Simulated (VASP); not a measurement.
An input for the unnamed code (written as the equivalent of a VASP run, and not itself run):

Unnamed-code input:
```yaml
crystal:
  lattice:
    - [3.8400000, 0.0000000, 0.0000000]
    - [0.0000000, 3.8400000, 0.0000000]
    - [0.0000000, 0.0000000, 3.8400000]
  atoms:
    - { symbol: Tl, position: [0.0312500, 0.0130208, 0.0000000] }
    - { symbol: Cl, position: [0.5000000, 0.5000000, 0.5000000] }
kpoints:
  mp_grid: { grid: [5, 5, 5] }
hamiltonian:
  xc: pbe
  pseudopotentials: { kind: paw }
scf:
  occupations: { method: gaussian, width: 0.05 }
  max_iter: 100
relax:
  max_steps: 40
  f_tol: 0.01
output: { forces: true, stress: true, eigenvalues: true }
```

Problem. Translate this input to VASP (INCAR, KPOINTS, POSCAR, choice of POTCAR).

Solution. Several could match; the one computed here: 
File POSCAR:
```
TlCl
1.0
  3.8400000000   0.0000000000   0.0000000000
  0.0000000000   3.8400000000   0.0000000000
  0.0000000000   0.0000000000   3.8400000000
Tl Cl
1 1
direct
  0.0312500000   0.0130208333   0.0000000000
  0.5000000000   0.5000000000   0.5000000000
```

KPOINTS:
```
Automatic mesh
0
Gamma
5 5 5
0 0 0
```

### INCAR
```
! general
SYSTEM =TlCl
PREC   =Accurate
ENCUT  =400
LREAL  =F
LASPH  =T

! electronic loop
EDIFF  =1E-6
NELM   =100
ALGO   =Normal
LMAXMIX=4

! smearing
ISMEAR =0
SIGMA  =0.05

! functional
GGA    =PE

! ions
IBRION =2
NSW    =40
ISIF   =2
EDIFFG =-0.01

! output
LWAVE  =F
LCHARG =F
```

POTCAR, in this order: Tl_d Cl (PBE.64 set). Program: vasp_std.

What does not carry over: each code has its own PAW files, so the cut-off isn't converted (ENCUT is set for VASP's; basis.ecutwfc is left out, and the unnamed code then takes the one that its files recommend); the unnamed code stops its SCF on the density residual and VASP on the energy change (EDIFF).

The compound is TlCl in the CsCl type structure. In the starting cell atoms are displaced from their ideal sites. This run relaxes the ions in a fixed cell. Symmetry was kept, so distortions that lower it aren't found.
